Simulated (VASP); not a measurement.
A 63-atom supercell of GaAs (zinc blende) holds As vacancy in charge state +1. It is relaxed twice in PBE, with the total moment held at 0 and at 2 μB, and each state's energy is then computed in HSE06 with the atoms held fixed. Calculation: HSE06 screened hybrid, VASP's PBE PAW potentials (set 64) (plane waves; VASP). Settings: PREC = Normal, LREAL = Auto, ISYM = 0, NELECT = 250.0, EDIFF = 1E-5, 400 eV cut-off, 1×1×1 Γ-centred mesh, Gaussian smearing of 0.050 eV, potentials Ga As.

The cell is charged, with a uniform compensating background. The supercell is sampled at Γ alone, which is coarse: total energies, pressure and levels can be off, energies of defects by several tenths of an eV.

Task: Which spin state lies lower, and by how much?

Result: The state with 0 μB lies lower, by 1.11 eV.

The cell is a supercell with a defect, built from GaAs (zinc blende). The cell's shape and the atoms' positions come from PBE relaxations.
